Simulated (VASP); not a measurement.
# YbMg in VASP: notebook

YbMg is run at these levels: PBEsol; tasks: single point.

Program: VASP 6.6.1. These are calculated values, not measurements. Logs are shortened: lines on timing, memory, paths and dates and some standing lists are left out, and cuts for length are marked.

### 1 The cell of the first run

The structure is cubic, space group Pm-3m (No. 221). Conventional cell: a = 3.754 Å, b = 3.754 Å, c = 3.754 Å, α = 90.00°, β = 90.00°, γ = 90.00°. Within 4.3 Å of Yb (site symmetry m-3m) lie 8 Mg at 3.25 Å and 6 Yb at 3.75 Å. Within 4.3 Å of Mg (site symmetry m-3m) lie 8 Yb at 3.25 Å and 6 Mg at 3.75 Å.

### 2 Single point, PBEsol (26.45 Å³/atom)

INCAR

```
SYSTEM = YbMg
ALGO     = Fast           ! electronic algorithm
EDIFF    = 1E-6           ! SCF threshold, eV
ENCUT    = 520            ! plane-wave cutoff, eV
GGA      = PS             ! functional
ISIF     = 2              ! what is computed and relaxed
ISMEAR   = 0              ! smearing method
LASPH    = .True.         ! aspherical terms in the spheres
LCHARG   = .False.        ! write CHGCAR
LREAL    = .False.        ! projectors in reciprocal space
LWAVE    = .False.        ! write WAVECAR
NBANDS   = 20             ! bands
NELM     = 100            ! most SCF steps
PREC     = Accurate       ! precision mode
SIGMA    = 0.05           ! smearing width, eV
```

KPOINTS

```
k-points
0
Gamma
  8 8 8
  0 0 0
```

POSCAR

```
YbMg
1.0
    3.7540761797      0.0000000000      0.0000000000
    0.0000000000      3.7540761797      0.0000000000
    0.0000000000      0.0000000000      3.7540761797
Yb Mg
1 1
Direct
    0.0000000000      0.0000000000      0.0000000000
    0.5000000000      0.5000000000      0.5000000000
```

Potentials or basis: VASP PAW PBE potentials, release 64 (Yb, Mg).

On the command line:

```sh
$ cat potpaw_PBE.64/Yb/POTCAR potpaw_PBE.64/Mg/POTCAR > POTCAR
$ mpirun -np 1 vasp_std > vasp.out
```

OUTCAR:

```text
SYSTEM = YbMg
   EDIFF = 1E-6
   ENCUT = 520
   GGA = PS
   ISIF = 2
   ISMEAR = 0
   LASPH = .True.
   LREAL = .False.
   NELM = 100
   PREC = Accurate

 ion  position               nearest neighbor table
   1  0.000  0.000  0.000-   2 3.25   2 3.25   2 3.25   2 3.25   2 3.25   2 3.25   2 3.25   2 3.25

   2  0.500  0.500  0.500-   1 3.25   1 3.25   1 3.25   1 3.25   1 3.25   1 3.25   1 3.25   1 3.25

  LATTYP: Found a simple cubic cell.
 ALAT       =     3.7540761797

  Lattice vectors:

 A1 = (   3.7540761797,   0.0000000000,   0.0000000000)
 A2 = (   0.0000000000,   3.7540761797,   0.0000000000)
 A3 = (   0.0000000000,   0.0000000000,   3.7540761797)

Analysis of symmetry for initial positions (statically):
=====================================================================
 Subroutine PRICEL returns:
 Original cell was already a primitive cell.

 Routine SETGRP: Setting up the symmetry group for a
 simple cubic supercell.

 Subroutine GETGRP returns: Found 48 space group operations
 (whereof 48 operations were pure point group operations)
 out of a pool of 48 trial point group operations.

The static configuration has the point symmetry O_h .

Analysis of symmetry for dynamics (positions and initial velocities):
=====================================================================
 Subroutine PRICEL returns:
 Original cell was already a primitive cell.

 Routine SETGRP: Setting up the symmetry group for a
 simple cubic supercell.

 Subroutine GETGRP returns: Found 48 space group operations
 (whereof 48 operations were pure point group operations)
 out of a pool of 48 trial point group operations.

The dynamic configuration has the point symmetry O_h .

 Subroutine INISYM returns: Found 48 space group operations
 (whereof 48 operations are pure point group operations),
 and found     1 'primitive' translations

----------------------------------------------------------------------------------------

                                     Primitive cell

  volume of cell :      52.9065

  direct lattice vectors                    reciprocal lattice vectors
     3.754076180  0.000000000  0.000000000     0.266377120  0.000000000  0.000000000
     0.000000000  3.754076180  0.000000000     0.000000000  0.266377120  0.000000000
     0.000000000  0.000000000  3.754076180     0.000000000  0.000000000  0.266377120

  length of vectors
     3.754076180  3.754076180  3.754076180     0.266377120  0.266377120  0.266377120

  position of ions in fractional coordinates (direct lattice)
     0.000000000  0.000000000  0.000000000
     0.500000000  0.500000000  0.500000000

  ion indices of the primitive-cell ions
   primitive index   ion index
                 1           1
                 2           2

----------------------------------------------------------------------------------------

 KPOINTS: k-points

Automatic generation of k-mesh.
 Grid dimensions read from file:
 generate k-points for:    8    8    8

 Generating k-lattice:

  Cartesian coordinates                     Fractional coordinates (reciprocal lattice)
     0.033297140  0.000000000  0.000000000     0.125000000  0.000000000  0.000000000
     0.000000000  0.033297140  0.000000000     0.000000000  0.125000000  0.000000000
     0.000000000  0.000000000  0.033297140     0.000000000  0.000000000  0.125000000

  Length of vectors
     0.033297140  0.033297140  0.033297140

  Shift w.r.t. Gamma in fractional coordinates (k-lattice)
     0.000000000  0.000000000  0.000000000

 Subroutine IBZKPT returns following result:
 ===========================================

 Found     35 irreducible k-points:

 Following reciprocal coordinates:
            Coordinates               Weight
  0.000000  0.000000  0.000000      1.000000
  0.125000  0.000000  0.000000      6.000000
  0.250000  0.000000  0.000000      6.000000
  0.375000  0.000000  0.000000      6.000000
  0.500000  0.000000  0.000000      3.000000
  0.125000  0.125000  0.000000     12.000000
[... 16 lines left out ...]
  0.375000  0.375000  0.125000     24.000000
  0.500000  0.375000  0.125000     24.000000
 [... further k-points ...]
   k-points           NKPTS =     35   k-points in BZ     NKDIM =     35   number of bands    NBANDS=     20
   number of dos      NEDOS =    301   number of ions     NIONS =      2
   total plane-waves  NPLWV =  21952
   dimension x,y,z NGX =    28 NGY =   28 NGZ =   28
   dimension x,y,z NGXF=    56 NGYF=   56 NGZF=   56
   ions per type =               1   1
   NGX,Y,Z   is equivalent  to a cutoff of  12.40, 12.40, 12.40 a.u.
   NGXF,Y,Z  is equivalent  to a cutoff of  24.80, 24.80, 24.80 a.u.
 SYSTEM =  YbMg
   PREC   = accura    normal or accurate (medium, high low for compatibility)
   ISTART =      0    job   : 0-new  1-cont  2-samecut
   ICHARG =      2    charge: 1-file 2-atom 10-const
   ISPIN  =      1    spin polarized calculation?
   LNONCOLLINEAR =      F non collinear calculations
   LSORBIT =      F    spin-orbit coupling
   LASPH  =      T    aspherical Exc in radial PAW
   ENCUT  =  520.0 eV  38.22 Ry    6.18 a.u.   6.98  6.98  6.98*2*pi/ulx,y,z
   NELM   =    100;   NELMIN=  2; NELMDL= -5     # of ELM steps
   EDIFF  = 0.1E-05   stopping-criterion for ELM
   LREAL  =      F    real-space projection
   EDIFFG = 0.1E-04   stopping-criterion for IOM
   NSW    =      0    number of steps for IOM
   IBRION =     -1    ionic relax: 0-MD 1-quasi-New 2-CG
   NFREE  =      0    steps in history (QN), initial steepest desc. (CG)
   ISIF   =      2    stress and relaxation
   ISYM   =      2    0-nonsym 1-usesym 2-fastsym
   POTIM  = 0.5000    time-step for ionic-motion
   TEBEG  =    0.0;   TEEND  =   0.0 temperature during run
   PSTRESS=    0.0 pullay stress
   NELECT =      26.0000    total number of electrons
   NUPDOWN=      -1.0000    fix difference up-down
   EMIN   =  10.00;   EMAX   =-10.00  energy-range for DOS
   EFERMI =   0.00;   METHOD = LEGACY
   ISMEAR =     0;   SIGMA  =   0.05  broadening in eV -4-tet -1-fermi 0-gaus
   EFERMI_NEDOS =   21; number of points for ismear=-14 and -15
   IALGO  =     68    algorithm
   IMIX   =      4    mixing-type and parameters
     AMIX     =   0.40;   BMIX     =  1.00
     AMIX_MAG =   1.60;   BMIX_MAG =  1.00
  volume/ion in A,a.u.               =      26.45       178.52
  Fermi-wavevector in a.u.,A,eV,Ry     =   1.291902  2.441341 22.708266  1.669010
  Thomas-Fermi vector in A             =   2.423643
   LORBIT       =      0    0 simple, 1 ext, 2 COOP (PROOUT), +10 PAW based schemes
   GGA     = PS    functional components
   LHFCALC =     F    Hartree Fock is set to
   AEXX    =    0.0000 exact exchange contribution
   IVDW    =     0    specifies the selected vdW correction
   LEPSILON=     F    determine dielectric tensor
   LRPA    =     F    only Hartree local field effects (RPA)
 non-spin polarized calculation
 RMM-DIIS sequential band-by-band and
 Gauss-broadening in eV      SIGMA  =   0.05
  energy-cutoff  :      520.00
  volume of cell :       52.91
 maximum number of plane-waves:      1452
 NGX is ok and might be reduce to    28
   NGX = 13   NGY = 13   NGZ = 13

 number of electron      26.0000023 magnetization

 Free energy of the ion-electron system (eV)
  ---------------------------------------------------
  ext. energy  EPLUGINS =         0.00000000
  ---------------------------------------------------
  free energy    TOTEN  =        -5.78381870 eV

  energy without entropy =       -5.78098671  energy(sigma->0) =       -5.78240271

 E-fermi :   2.1315     XC(G=0):  -9.5995

 val. band max:        2.1087938589   @ k =   0.5000   0.3750   0.2500
 cond. band min:       2.1629471149   @ k =   0.2500   0.2500   0.0000
 fundamental gap:      0.0541532559
 Fermi energy:         2.1314514893

 k-point     1 :       0.0000    0.0000    0.0000
  band No.  band energies     occupation
      1     -49.4255      2.00000
      2     -21.6844      2.00000
      3     -21.6844      2.00000
      4     -21.6844      2.00000
      5      -3.9187      2.00000
      6       1.7795      2.00000
[... 12 lines left out ...]
     19       7.2995      0.00000
     20       7.3026      0.00000

 k-point     2 :       0.1250    0.0000    0.0000
  band No.  band energies     occupation
      1     -49.4248      2.00000
      2     -21.7098      2.00000
      3     -21.6822      2.00000
      4     -21.6822      2.00000
      5      -3.7089      2.00000
      6       1.7667      2.00000
[... 12 lines left out ...]
     19       8.2120      0.00000
     20       8.2126      0.00000

 k-point     3 :       0.2500    0.0000    0.0000
  band No.  band energies     occupation
      1     -49.4231      2.00000
      2     -21.7706      2.00000
      3     -21.6770      2.00000
      4     -21.6770      2.00000
      5      -3.1037      2.00000
      6       1.6044      2.00000
[... 12 lines left out ...]
     19       9.1922      0.00000
     20       9.7784      0.00000

 k-point     4 :       0.3750    0.0000    0.0000
  band No.  band energies     occupation
      1     -49.4215      2.00000
      2     -21.8305      2.00000
      3     -21.6717      2.00000
      4     -21.6717      2.00000
      5      -2.1664      2.00000
      6       0.4114      2.00000
[... 12 lines left out ...]
     19       8.6499      0.00000
     20      10.0392      0.00000

 k-point     5 :       0.5000    0.0000    0.0000
  band No.  band energies     occupation
      1     -49.4208      2.00000
      2     -21.8550      2.00000
      3     -21.6695      2.00000
      4     -21.6695      2.00000
      5      -1.1429      2.00000
      6      -0.7572      2.00000
[... 12 lines left out ...]
     19       8.6456      0.00000
     20      10.4517      0.00000
[... 353 lines left out ...]
      6       0.9572      2.00000
[... 12 lines left out ...]
     19       8.9825      0.00000
     20      10.2527      0.00000

 k-point    22 :       0.5000    0.2500    0.1250
  band No.  band energies     occupation
      1     -49.4178      2.00000
      2     -21.8405      2.00000
      3     -21.7491      2.00000
      4     -21.6859      2.00000
      5      -0.4317      2.00000
      6      -0.0414      2.00000
[... 12 lines left out ...]
     19       9.1917      0.00000
     20       9.5253      0.00000

 k-point    23 :       0.3750    0.3750    0.1250
  band No.  band energies     occupation
      1     -49.4168      2.00000
      2     -21.8102      2.00000
      3     -21.8080      2.00000
      4     -21.6828      2.00000
      5      -0.6524      2.00000
      6       1.1634      2.00000
[... 12 lines left out ...]
     19       8.7902      0.00000
     20       9.0571      0.00000

 k-point    24 :       0.5000    0.3750    0.1250
  band No.  band energies     occupation
      1     -49.4162      2.00000
      2     -21.8326      2.00000
      3     -21.8060      2.00000
      4     -21.6805      2.00000
      5      -0.1908      2.00000
      6       0.8800      2.00000
[... 12 lines left out ...]
     19       8.6730      0.00000
     20       8.9420      0.00000

 [... further k-points ...]

------------------------ aborting loop because EDIFF is reached ----------------------------------------

  FORCE on cell =-STRESS in cart. coord.  units (eV):
  Direction    XX          YY          ZZ          XY          YZ          ZX
  --------------------------------------------------------------------------------------
  -------------------------------------------------------------------------------------
  Total        0.3965221      0.3965221      0.3965221      0.0000000      0.0000000      0.0000000
  in kB       12.0079448     12.0079448     12.0079448      0.0000000      0.0000000      0.0000000
  external PRESSURE =      12.0079448 kB  Pullay stress =       0.0000000 kB

 VOLUME and BASIS-vectors are now :
 -----------------------------------------------------------------------------
  energy-cutoff  :      520.00
  volume of cell :       52.91
      direct lattice vectors                 reciprocal lattice vectors
     3.754076180  0.000000000  0.000000000     0.266377120  0.000000000  0.000000000
     0.000000000  3.754076180  0.000000000     0.000000000  0.266377120  0.000000000
     0.000000000  0.000000000  3.754076180     0.000000000  0.000000000  0.266377120

 POSITION                                       TOTAL-FORCE (eV/Angst)
 -----------------------------------------------------------------------------------
      0.00000      0.00000      0.00000         0.000000      0.000000      0.000000
      1.87704      1.87704      1.87704         0.000000      0.000000      0.000000
 -----------------------------------------------------------------------------------
    total drift:                               -0.000000     -0.000000     -0.000000

  FREE ENERGIE OF THE ION-ELECTRON SYSTEM (eV)
  ---------------------------------------------------
  free  energy   TOTEN  =        -5.7838187049 eV

  energy  without entropy=       -5.7809867068  energy(sigma->0) =       -5.78240271
```

It took 3.7 min on 1 thread of Intel Xeon 8259CL, shared host; peak memory 0.19 GiB.

What came out:

| Quantity | Value |
| --- | --- |
| Free energy | -5.7838 eV |
| Pressure | 1.2 GPa |
| Band gap on the k mesh | zero (bands 13 and 14 overlap by 0.82 eV) |

Levels at points of the mesh, in eV from the Fermi level:
```tsv
k point	band 11	band 12	band 13	band 14	band 15	band 16
(0.00, 0.00, 0.00)	-0.35	-0.31	0.51	0.51	4.90	4.91
(0.50, 0.00, 0.00)	-0.33	-0.29	-0.29	1.54	2.49	2.49
(0.50, 0.50, 0.00)	-0.35	-0.30	-0.28	0.14	0.14	3.29
(0.50, 0.50, 0.50)	-0.35	-0.30	-0.30	-0.30	2.27	3.51
```

Caveat: the PAW data sets were made with another functional, which shifts forces and pressure a little; spin-orbit coupling is left out, which moves the levels of the heavy elements.

### 3 Single point, PBEsol (27.00 Å³/atom)

This run uses another cell than the first one, of 27.00 Å³/atom.

INCAR

```
SYSTEM = YbMg
PREC = Accurate ; ENCUT = 520
EDIFF = 1E-7 ; ISMEAR = 0
SIGMA = 0.05 ; LREAL = .FALSE.
LASPH = .TRUE. ; NELM = 100
ALGO = Fast ; ISIF = 2
LWAVE = .FALSE. ; LCHARG = .FALSE.
GGA = PS ; NBANDS = 20
```

KPOINTS

```
Automatic mesh
0
G
  8 8 8
  0 0 0
```

POSCAR

```
YbMg
1.0
    3.7799671785      0.0000000000      0.0000000000
    0.0000000000      3.7799671785      0.0000000000
    0.0000000000      0.0000000000      3.7799671785
Yb Mg
1 1
Direct
    0.0000000000      0.0000000000      0.0000000000
    0.5000000000      0.5000000000      0.5000000000
```

Potentials or basis: VASP PAW PBE potentials, release 64 (Yb, Mg).

On the command line:

```sh
$ cat potpaw_PBE.64/Yb/POTCAR potpaw_PBE.64/Mg/POTCAR > POTCAR
$ mpirun -np 1 vasp_std > vasp.out
```

It took 4.5 min on 1 thread of Intel Xeon 8259CL, shared host; peak memory 0.2 GiB.

The run converged. Its results:

| Quantity | Value |
| --- | --- |
| Free energy | -5.7899 eV |
| Pressure | 0.5 GPa |
| Band gap on the k mesh | zero (bands 13 and 14 overlap by 0.85 eV) |

Levels at points of the mesh, in eV from the Fermi level:
```tsv
k point	band 11	band 12	band 13	band 14	band 15	band 16
(0.00, 0.00, 0.00)	-0.34	-0.31	0.55	0.56	4.81	4.81
(0.50, 0.00, 0.00)	-0.33	-0.28	-0.28	1.56	2.47	2.47
(0.50, 0.50, 0.00)	-0.35	-0.29	-0.28	0.12	0.12	3.27
(0.50, 0.50, 0.50)	-0.34	-0.30	-0.30	-0.30	2.24	3.43
```

Caveat: the PAW data sets were made with another functional, which shifts forces and pressure a little; spin-orbit coupling is left out, which moves the levels of the heavy elements. Spin polarisation is off, so any magnetic state and its effect on volume and gap are missing.

### 4 Single point, PBEsol (28.11 Å³/atom)

This run uses another cell than the first one, of 28.11 Å³/atom.

INCAR

```
  PREC = Accurate
  ENCUT = 520
  EDIFF = 1E-6
  ISMEAR = 0
  SIGMA = 0.05
  LREAL = False
  LASPH = True
  NELM = 60
  ALGO = Normal
  ISIF = 2
  LWAVE = False
  LCHARG = False
  GGA = PS
  NBANDS = 20
```

KPOINTS

```
regular mesh
0
Gamma
  8 8 8
```

POSCAR

```
YbMg
1.0
    3.8307110480      0.0000000000      0.0000000000
    0.0000000000      3.8307110480      0.0000000000
    0.0000000000      0.0000000000      3.8307110480
Yb Mg
1 1
Direct
    0.0000000000      0.0000000000      0.0000000000
    0.5000000000      0.5000000000      0.5000000000
```

On the command line:

```sh
$ cat potpaw_PBE.64/Yb/POTCAR potpaw_PBE.64/Mg/POTCAR > POTCAR
$ mpirun -np 1 vasp_std > vasp.out
```

It took 2.1 min on 1 thread of Intel Xeon 8259CL, shared host; peak memory 0.2 GiB.

It converged, with:

* Free energy: -5.7885 eV
* Pressure: -0.1 GPa
* Band gap on the k mesh: zero (bands 13 and 14 overlap by 0.90 eV)

Levels at points of the mesh, in eV from the Fermi level:
```csv
k point,band 10,band 11,band 12,band 13,band 14,band 15,band 16,band 17
"(0.00, 0.00, 0.00)",-0.33,-0.33,-0.30,0.61,0.61,4.63,4.63,4.63
"(0.50, 0.00, 0.00)",-0.33,-0.32,-0.28,-0.28,1.59,2.44,2.44,5.39
"(0.50, 0.50, 0.00)",-0.34,-0.34,-0.29,-0.27,0.08,0.08,3.24,3.24
"(0.50, 0.50, 0.50)",-0.33,-0.33,-0.29,-0.29,-0.29,2.00,3.29,3.29
```

Caveat: the PAW data sets were made with another functional, which shifts forces and pressure a little; spin-orbit coupling is left out, which moves the levels of the heavy elements. Spin polarisation is off, so any magnetic state and its effect on volume and gap are missing.

### 5 Single point, PBEsol (atom 2 (Mg) moved 0.05 Å along y)

INCAR

```
SYSTEM = YbMg
ALGO = Normal
EDIFF = 1E-6
ENCUT = 520
GGA = PS
ISIF = 2
ISMEAR = 0
LASPH = .TRUE.
LCHARG = .TRUE.
LELF = .TRUE.
LREAL = .FALSE.
LVHAR = .TRUE.
LWAVE = .FALSE.
NBANDS = 20
NELM = 60
PREC = Accurate
SIGMA = 0.05
```

KPOINTS

```
k-points
0
G
  8 8 8
  0 0 0
```

POSCAR

```
YbMg
1.0
    3.8055082720      0.0000000000      0.0000000000
    0.0000000000      3.8055082720      0.0000000000
    0.0000000000      0.0000000000      3.8055082720
Yb Mg
1 1
Direct
    0.0000000000      0.0000000000      0.0000000000
    0.5000000000      0.5131388494      0.5000000000
```

On the command line:

```sh
$ cat potpaw_PBE.64/Yb/POTCAR potpaw_PBE.64/Mg/POTCAR > POTCAR
$ mpirun -np 1 vasp_std > vasp.out
```

It took 8 min on 1 thread of Intel Xeon 8259CL, shared host; peak memory 0.25 GiB.

Results (log left out):

| Property | Result |
| --- | --- |
| Free energy | -5.7875 eV |
| Pressure | 0.1 GPa |
| Largest force | 0.149 eV/Å |
| Band gap on the k mesh | zero (bands 13 and 14 overlap by 0.87 eV) |

Forces in eV/Å, atoms in the order of the input:
```
Yb   0.000  0.149  0.000
Mg   0.000 -0.149  0.000
```

Levels at points of the mesh, in eV from the Fermi level:
```tsv
k point	band 10	band 11	band 12	band 13	band 14	band 15	band 16	band 17
(0.00, 0.00, 0.00)	-0.34	-0.33	-0.31	0.58	0.58	4.71	4.71	4.72
(0.50, 0.00, 0.00)	-0.33	-0.32	-0.28	-0.28	1.57	2.45	2.46	5.46
(0.00, 0.50, 0.00)	-0.33	-0.32	-0.28	-0.28	1.57	2.46	2.46	5.46
(0.50, 0.50, 0.00)	-0.34	-0.34	-0.29	-0.27	0.10	0.10	3.25	3.26
(0.50, 0.00, 0.50)	-0.34	-0.34	-0.29	-0.27	0.10	0.10	3.26	3.26
(0.50, 0.50, 0.50)	-0.34	-0.33	-0.30	-0.30	-0.30	2.08	3.36	3.36
```

Caveat: the cell differs from its parent crystal (atom 2 (Mg) moved 0.05 Å along y); the PAW data sets were made with another functional, which shifts forces and pressure a little; spin-orbit coupling is left out, which moves the levels of the heavy elements. Spin polarisation is off, so any magnetic state and its effect on volume and gap are missing.

[end of part 1 of 2]

The gap in the log of VASP goes by the Fermi energy; the results here count the filled bands.